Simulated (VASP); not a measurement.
# Which face does Sr expose?

Aim: compare the low-index faces of Sr at one level of theory.

Calculated with VASP 6.6.1; PBEsol; plane waves and PAW (Sr_sv).

## (1) Set-up

The structure is cubic, space group Fm-3m (No. 225). The conventional cell has a = 6.080 Å, b = 6.080 Å, c = 6.080 Å, α = 90.00°, β = 90.00°, γ = 90.00°. Sr has 12 Sr at 4.30 Å nearest.

## (2) The bulk reference, job relaxation, k-mesh 11×11×11

The bulk crystal is relaxed first, so that the slabs are cut at this functional's lattice.

INCAR

```
SYSTEM = Sr
PREC = Accurate
ENCUT = 420
EDIFF = 1E-06
NELM = 120
ISMEAR = 1
SIGMA = 0.15
LREAL = .FALSE.
ALGO = Normal
GGA = PS
NBANDS = 11
LORBIT = 11
LWAVE = .FALSE.
LCHARG = .FALSE.
KPAR = 4
IBRION = 2
NSW = 30
ISIF = 3
EDIFFG = -0.01
POTIM = 0.4
```

POSCAR

```
Sr
1.0
    0.0000000000      3.0400000000      3.0400000000
    3.0400000000      0.0000000000      3.0400000000
    3.0400000000      3.0400000000      0.0000000000
Sr
1
Direct
    0.0000000000      0.0000000000      0.0000000000
```

KPOINTS

```
Automatic mesh
0
Gamma
11 11 11
0 0 0
```

The projector-augmented-wave data sets are Sr_sv (PBE family, release 64).

The run is started by

```
$ mpirun -np 4 vasp_std
```

The log of the run:

```text
[banner, memory and clock lines left out]
running    4 mpi-ranks, on    1 nodes
 distrk:  each k-point on    1 cores,    4 groups
 distr:  one band on    1 cores,    1 groups

 POSCAR found type information on POSCAR Sr
 POSCAR found :  1 types and       1 ions
|                                                                             |
|               ----> ADVICE to this user running VASP <----                  |
|                                                                             |
|     You enforced a specific xc type in the INCAR file but a different       |
|     [... a line on the potential file left out ...]
|     I HOPE YOU KNOW WHAT YOU ARE DOING!                                     |
|                                                                             |

 LDA part: xc-table for (Slater+PW92), standard interpolation
 POSCAR, INCAR and KPOINTS ok, starting setup
 FFT: planning ... GRIDC
 FFT: planning ... GRID_SOFT
 FFT: planning ... GRID
 WAVECAR not read
 entering main loop
       N       E                     dE             d eps       ncg     rms          rms(c)
DAV:   1     0.311999152836E+02    0.31200E+02   -0.42421E+03  1240   0.661E+02
DAV:   2    -0.451880101628E+00   -0.31652E+02   -0.31079E+02  1434   0.139E+02
DAV:   3    -0.177966735211E+01   -0.13278E+01   -0.13168E+01  1886   0.209E+01
DAV:   4    -0.183068982143E+01   -0.51022E-01   -0.50879E-01  1510   0.375E+00
DAV:   5    -0.183200289780E+01   -0.13131E-02   -0.13129E-02  1822   0.439E-01    0.115E+01
DAV:   6    -0.183001764675E+01    0.19853E-02   -0.60158E-03  1440   0.864E-01    0.649E+00
DAV:   7    -0.182873544512E+01    0.12822E-02   -0.11427E-02  1714   0.112E+00    0.253E-01
DAV:   8    -0.182868647454E+01    0.48971E-04   -0.60329E-04  1707   0.157E-01    0.539E-02
DAV:   9    -0.182870862617E+01   -0.22152E-04   -0.71000E-05  1821   0.409E-02    0.210E-02
DAV:  10    -0.182871296939E+01   -0.43432E-05   -0.50332E-06  1496   0.186E-02    0.133E-02
DAV:  11    -0.182871251244E+01    0.45695E-06   -0.43169E-07   835   0.553E-03
   1 F= -.18287125E+01 E0= -.18284494E+01  d E =-.182871E+01
 curvature:   0.00 expect dE= 0.000E+00 dE for cont linesearch  0.000E+00
 trial: gam= 0.00000 g(F)=  0.704E-63 g(S)=  0.110E-01 ort = 0.000E+00 (trialstep = 0.100E+01)
 search vector abs. value=  0.110E-01
 bond charge predicted
       N       E                     dE             d eps       ncg     rms          rms(c)
DAV:   1    -0.191605809368E+01   -0.87345E-01   -0.20016E+00  1493   0.101E+01    0.200E+00
DAV:   2    -0.185871380051E+01    0.57344E-01   -0.20967E-01  1421   0.347E+00    0.906E-01
DAV:   3    -0.183349750708E+01    0.25216E-01   -0.11228E-01  1898   0.186E+00    0.751E-01
DAV:   4    -0.183592004571E+01   -0.24225E-02   -0.21962E-03  1442   0.371E-01    0.298E-01
DAV:   5    -0.183733963478E+01   -0.14196E-02   -0.44948E-03  1828   0.358E-01    0.121E-01
DAV:   6    -0.183750538276E+01   -0.16575E-03   -0.34211E-04  2233   0.117E-01    0.260E-02
DAV:   7    -0.183750188522E+01    0.34975E-05   -0.39439E-05  2284   0.374E-02    0.171E-02
DAV:   8    -0.183749955302E+01    0.23322E-05   -0.12244E-06  1018   0.108E-02    0.735E-03
DAV:   9    -0.183749871396E+01    0.83906E-06   -0.18394E-06  1248   0.826E-03
   2 F= -.18374987E+01 E0= -.18374865E+01  d E =-.878620E-02
[...]
3 F= -.18416383E+01 E0= -.18420230E+01  d E =-.129258E-01
 curvature:  -1.13 expect dE=-0.111E-03 dE for cont linesearch -0.111E-03
 ZBRENT: extrapolating
 opt :   2.3011  next Energy=    -1.841748 (dE=-0.130E-01)
 bond charge predicted
       N       E                     dE             d eps       ncg     rms          rms(c)
DAV:   1    -0.184541338359E+01   -0.37744E-02   -0.92934E-02  1497   0.218E+00    0.476E-01
DAV:   2    -0.184271742919E+01    0.26960E-02   -0.98089E-03  1408   0.757E-01    0.199E-01
DAV:   3    -0.184152185781E+01    0.11956E-02   -0.45710E-03  1880   0.375E-01    0.169E-01
DAV:   4    -0.184165778044E+01   -0.13592E-03   -0.76124E-05  1487   0.645E-02    0.751E-02
DAV:   5    -0.184173220611E+01   -0.74426E-04   -0.36178E-04  1621   0.945E-02    0.173E-02
DAV:   6    -0.184173681253E+01   -0.46064E-05   -0.10981E-05  1447   0.242E-02    0.525E-03
DAV:   7    -0.184173675618E+01    0.56353E-07   -0.40898E-07   899   0.522E-03
   4 F= -.18417368E+01 E0= -.18422087E+01  d E =-.130242E-01
 curvature:  -1.13 expect dE=-0.170E-05 dE for cont linesearch -0.170E-05
 trial: gam= 0.00000 g(F)=  0.114E-60 g(S)=  0.151E-05 ort =-0.129E-03 (trialstep = 0.126E+01)
 search vector abs. value=  0.151E-05
 reached required accuracy - stopping structural energy minimisation
```

Wall time 13 s (4 MPI ranks of AMD EPYC 9R45, shared host); peak memory 0.64 GiB.

The logs omit lines about the potential files and the build; timing stands in the text.

Parts of OUTCAR (step 2):

```text
ion  position               nearest neighbor table
   1  0.000  0.000  0.000-

  LATTYP: Found a face centered cubic cell.
 ALAT       =     6.0800000000

 Subroutine GETGRP returns: Found 48 space group operations
 (whereof 48 operations were pure point group operations)

The static configuration has the point symmetry O_h .

 Found     56 irreducible k-points:

   k-points           NKPTS =     56   k-points in BZ     NKDIM =     56   number of bands    NBANDS=     11

   dimension x,y,z NGX =    30 NGY =   30 NGZ =   30
   dimension x,y,z NGXF=    60 NGYF=   60 NGZF=   60

   ENCUT  =  420.0 eV  30.87 Ry    5.56 a.u.   7.18  7.18  7.18*2*pi/ulx,y,z

   NELECT =      10.0000    total number of electrons

 k-points in reciprocal lattice and weights: Automatic mesh
   0.00000000  0.00000000  0.00000000       0.001
   0.09090909  0.00000000  0.00000000       0.006
   0.18181818  0.00000000  0.00000000       0.006
   0.27272727  0.00000000  0.00000000       0.006
   0.36363636  0.00000000  0.00000000       0.006
   0.45454545  0.00000000  0.00000000       0.006
   0.09090909  0.09090909  0.00000000       0.005
   0.18181818  0.09090909  0.00000000       0.018
   0.27272727  0.09090909  0.00000000       0.018
[...]
-0.36363636  0.45454545  0.18181818       0.018
  -0.27272727  0.45454545  0.18181818       0.018

 average (electrostatic) potential at core
       1 -40.4643

 E-fermi :   1.7396

 k-point     1 :       0.0000    0.0000    0.0000
  band No.  band energies     occupation
      1     -34.7127      2.00000
      2     -16.6008      2.00000
      3     -16.6008      2.00000
      4     -16.6008      2.00000
      5      -2.0456      2.00000
      6       4.1043     -0.00000
      7       4.1043     -0.00000
      8       4.1043     -0.00000
      9       5.6808      0.00000
     10       5.6808      0.00000
    ...

 k-point     2 :       0.0909    0.0000    0.0000
  band No.  band energies     occupation
      1     -34.7112      2.00000
      2     -16.6211      2.00000
      3     -16.6035      2.00000
      4     -16.6035      2.00000
      5      -1.9040      2.00000
      6       3.8876     -0.00000
      7       4.1710     -0.00000
      8       4.1710     -0.00000
      9       5.5909      0.00000
     10       5.5909      0.00000
    ...

 k-point     3 :       0.1818    0.0000    0.0000
  band No.  band energies     occupation
      1     -34.7072      2.00000
      2     -16.6750      2.00000
      3     -16.6106      2.00000
      4     -16.6106      2.00000
      5      -1.4972      2.00000
      6       3.3972     -0.00000
      7       4.2848     -0.00000
      8       4.2848     -0.00000
      9       5.4909      0.00000
     10       5.4909      0.00000
    ...

  Total        0.0036122      0.0036122      0.0036122     -0.0000000      0.0000000      0.0000000
  in kB        0.1119502      0.1119502      0.1119502     -0.0000000      0.0000000      0.0000000
  external PRESSURE =       0.1119502 kB  Pullay stress =       0.0000000 kB

  energy-cutoff  :      420.00
  volume of cell :       51.70
      direct lattice vectors                 reciprocal lattice vectors
    -0.000000000  2.956711436  2.956711436    -0.169106797  0.169106797  0.169106797
     2.956711436 -0.000000000  2.956711436     0.169106797 -0.169106797  0.169106797
     2.956711436  2.956711436  0.000000000     0.169106797  0.169106797 -0.169106797

 POSITION                                       TOTAL-FORCE (eV/Angst)
 -----------------------------------------------------------------------------------
      5.91342      2.95671      2.95671         0.000000      0.000000      0.000000
 -----------------------------------------------------------------------------------
    total drift:                                0.000000      0.000000      0.000000

  FREE ENERGIE OF THE ION-ELECTRON SYSTEM (eV)
  ---------------------------------------------------
  free  energy   TOTEN  =        -1.8417367562 eV

  energy  without entropy=       -1.8431525169  energy(sigma->0) =       -1.84220868

 reached required accuracy - stopping structural energy minimisation

 total charge
# of ion       s       p       d       tot
------------------------------------------
    1        2.067   5.681   0.145   7.894

[... 3 further parts left out ...]
```

CONTCAR:

```
Sr
   1.00000000000000
    -0.0000000000000000    2.9567114361183360    2.9567114361183360
     2.9567114361183360   -0.0000000000000000    2.9567114361183360
     2.9567114361183360    2.9567114361183360    0.0000000000000000
  Sr
     1
Direct
     0.0000000000000000    1.0000000000000000    1.0000000000000000
```

The PAW data sets were made with PBE, which is usual practice but a small mismatch for other functionals. The run keeps the 48 symmetry operations of its start, so it cannot find a distortion of lower symmetry.

Relaxation path:

```csv
step,energy less that of the first step (eV),largest force (eV/Å),pressure (GPa),volume (Å³)
1,0.0000,0.0000,-0.88,56.19
2,-0.0088,0.0000,-0.53,54.21
3,-0.0129,0.0000,-0.09,52.10
4,-0.0130,0.0000,0.01,51.70
```

```csv
"conventional cell, symmetrised",before,after,change
a (Å),6.080,5.913,-2.7 %
b (Å),6.080,5.913,-2.7 %
c (Å),6.080,5.913,-2.7 %
volume (Å³/atom),56.19,51.70,-8.0 %
```

Final coordinates:

```cif
data_structure
_symmetry_space_group_name_H-M 'P 1'
_symmetry_Int_Tables_number 1
_cell_length_a 4.1814
_cell_length_b 4.1814
_cell_length_c 4.1814
_cell_angle_alpha 60.000
_cell_angle_beta 60.000
_cell_angle_gamma 60.000
_cell_volume 51.70
loop_
_atom_site_label
_atom_site_type_symbol
_atom_site_fract_x
_atom_site_fract_y
_atom_site_fract_z
_atom_site_occupancy
Sr1 Sr 0.00000 0.00000 0.00000 1
```

Numbers from this step:

| Item | Value |
| --- | --- |
| electronic cycles | 36 |
| electrons | 10 |
| free energy (TOTEN) | -1.842 eV |
| energy at zero smearing | -1.842 eV |
| Fermi energy | 1.740 eV |

The run ended after 4 ionic steps, 0.013 eV below its first step, once forces and stress met EDIFFG = -0.01.

A spacing of under 0.3 eV between levels on this mesh is not given as a gap, since the run was smeared as a metal.

Energy at zero smearing: -1.84221 eV.

## (3) The bulk reference, job self-consistent run, k-mesh 14×14×14

INCAR

```
SYSTEM = Sr
PREC = Normal
ENCUT = 320
EDIFF = 1E-06
NELM = 120
ISMEAR = 1
SIGMA = 0.15
LREAL = .FALSE.
ALGO = Fast
GGA = PS
NBANDS = 11
LORBIT = 11
LWAVE = .FALSE.
LCHARG = .FALSE.
KPAR = 4
```

POSCAR

```
Sr
1.0
    0.0000000000      2.9567114361      2.9567114361
    2.9567114361      0.0000000000      2.9567114361
    2.9567114361      2.9567114361      0.0000000000
Sr
1
Direct
    0.0000000000      0.0000000000      0.0000000000
```

KPOINTS

```
Automatic mesh
0
Gamma
14 14 14
0 0 0
```

The run is started by

```
$ mpirun -np 4 vasp_std
```

The log of the run:

```text
[banner, memory and clock lines left out]
running    4 mpi-ranks, on    1 nodes
 distrk:  each k-point on    1 cores,    4 groups
 distr:  one band on    1 cores,    1 groups

 POSCAR found type information on POSCAR Sr
 POSCAR found :  1 types and       1 ions
 [... a notice as in an earlier step ...]

 LDA part: xc-table for (Slater+PW92), standard interpolation
 POSCAR, INCAR and KPOINTS ok, starting setup
 FFT: planning ... GRIDC
 FFT: planning ... GRID_SOFT
 FFT: planning ... GRID
 WAVECAR not read
 entering main loop
       N       E                     dE             d eps       ncg     rms          rms(c)
DAV:   1     0.235772694969E+02    0.23577E+02   -0.38174E+03  2323   0.544E+02
DAV:   2    -0.837675311677E+00   -0.24415E+02   -0.24030E+02  2726   0.121E+02
DAV:   3    -0.181180952822E+01   -0.97413E+00   -0.96391E+00  3298   0.178E+01
DAV:   4    -0.184657572106E+01   -0.34766E-01   -0.34709E-01  2908   0.328E+00
DAV:   5    -0.184766483994E+01   -0.10891E-02   -0.10891E-02  3275   0.415E-01    0.122E+01
RMM:   6    -0.184383434643E+01    0.38305E-02   -0.49281E-03  2483   0.783E-01    0.693E+00
RMM:   7    -0.184109948477E+01    0.27349E-02   -0.10313E-02  2748   0.113E+00    0.231E-01
RMM:   8    -0.184132270419E+01   -0.22322E-03   -0.38723E-03  3143   0.314E-01    0.785E-02
RMM:   9    -0.184141475284E+01   -0.92049E-04   -0.66787E-04  3637   0.970E-02    0.840E-02
RMM:  10    -0.184143054286E+01   -0.15790E-04   -0.12341E-04  3629   0.454E-02    0.683E-02
RMM:  11    -0.184147506346E+01   -0.44521E-04   -0.10654E-04  2845   0.927E-02    0.748E-02
RMM:  12    -0.184144674524E+01    0.28318E-04   -0.24310E-05  2955   0.377E-02    0.347E-02
RMM:  13    -0.184144383254E+01    0.29127E-05   -0.69435E-06  3094   0.182E-02    0.207E-02
WARNING in EDDRMM: call to ZHEGV failed, returncode =   6  3      5
RMM:  14    -0.184144268577E+01    0.11468E-05   -0.27802E-06  2512   0.106E-02    0.608E-03
RMM:  15    -0.184144167326E+01    0.10125E-05   -0.20088E-06  2307   0.818E-03    0.186E-03
RMM:  16    -0.184144172800E+01   -0.54741E-07   -0.29642E-07  1566   0.397E-03
   1 F= -.18414417E+01 E0= -.18416619E+01  d E =0.660408E-03
```

Elapsed: 3.4 s, on 4 MPI ranks; peak memory 0.45 GiB; 11 s of CPU time.

From OUTCAR (step 3):

```text
  LATTYP: Found a face centered cubic cell.
 ALAT       =     5.9134228722

The static configuration has the point symmetry O_h .

 Found    104 irreducible k-points:

   k-points           NKPTS =    104   k-points in BZ     NKDIM =    104   number of bands    NBANDS=     11

   dimension x,y,z NGX =    18 NGY =   18 NGZ =   18
   dimension x,y,z NGXF=    36 NGYF=   36 NGZF=   36

   ENCUT  =  320.0 eV  23.52 Ry    4.85 a.u.   6.10  6.10  6.10*2*pi/ulx,y,z

   NELECT =      10.0000    total number of electrons

 E-fermi :   1.7431

 k-point     1 :       0.0000    0.0000    0.0000
  band No.  band energies     occupation
      1     -34.7120      2.00000
      2     -16.5997      2.00000
      3     -16.5997      2.00000
      4     -16.5997      2.00000
      5      -2.0453      2.00000
      6       4.1056     -0.00000
      7       4.1056     -0.00000
      8       4.1056     -0.00000
      9       5.6824      0.00000
     10       5.6824      0.00000
    ...

 k-point     2 :       0.0714    0.0000    0.0000
  band No.  band energies     occupation
      1     -34.7111      2.00000
      2     -16.6124      2.00000
      3     -16.6013      2.00000
      4     -16.6013      2.00000
      5      -1.9576      2.00000
      6       3.9673     -0.00000
      7       4.1482     -0.00000
      8       4.1482     -0.00000
      9       5.6232      0.00000
     10       5.6232      0.00000
    ...

  Total        0.0022481      0.0022481      0.0022481      0.0000000     -0.0000000     -0.0000000
  in kB        0.0696731      0.0696731      0.0696731      0.0000000     -0.0000000     -0.0000000
  external PRESSURE =       0.0696731 kB  Pullay stress =       0.0000000 kB

  energy-cutoff  :      320.00
  volume of cell :       51.70
      direct lattice vectors                 reciprocal lattice vectors
     0.000000000  2.956711436  2.956711436    -0.169106797  0.169106797  0.169106797
     2.956711436  0.000000000  2.956711436     0.169106797 -0.169106797  0.169106797
     2.956711436  2.956711436  0.000000000     0.169106797  0.169106797 -0.169106797

 POSITION                                       TOTAL-FORCE (eV/Angst)
 -----------------------------------------------------------------------------------
      0.00000      0.00000      0.00000         0.000000      0.000000     -0.000000
 -----------------------------------------------------------------------------------
    total drift:                                0.000000     -0.000000      0.000000

  FREE ENERGIE OF THE ION-ELECTRON SYSTEM (eV)
  ---------------------------------------------------
  free  energy   TOTEN  =        -1.8414417280 eV

  energy  without entropy=       -1.8421021363  energy(sigma->0) =       -1.84166186

 total charge
# of ion       s       p       d       tot
------------------------------------------
    1        2.067   5.677   0.146   7.890

[... 2 parts as in an earlier step ...]

[... 6 further parts left out ...]
```

This step gave:

```yaml
electronic_cycles: 16
free_energy_toten: -1.841 eV
fermi_energy: 1.743 eV
metallic: yes
```

Energy at zero smearing: -1.84166 eV.

The run ends at a pressure of 0.01 GPa.

[end of part 1 of 6]

[Lines on the potential files, build, host, timing and source positions are cut from VASP's logs without a mark.]

[Logs are printed without paths, hosts, clocks, repeated set-up lines and the standing remarks that a program may print on its own settings, such as how far it seeks lower states.]

[Hosts, paths, dates, database ids (printed as entryN), source tags and the programs' standing remarks are cut or masked in the printed files.]

[Runs that stopped without an error message from VASP are left out.]

[In band tables of VASP the shares of atoms and orbitals are scaled to a sum of 1 inside the atoms' spheres.]
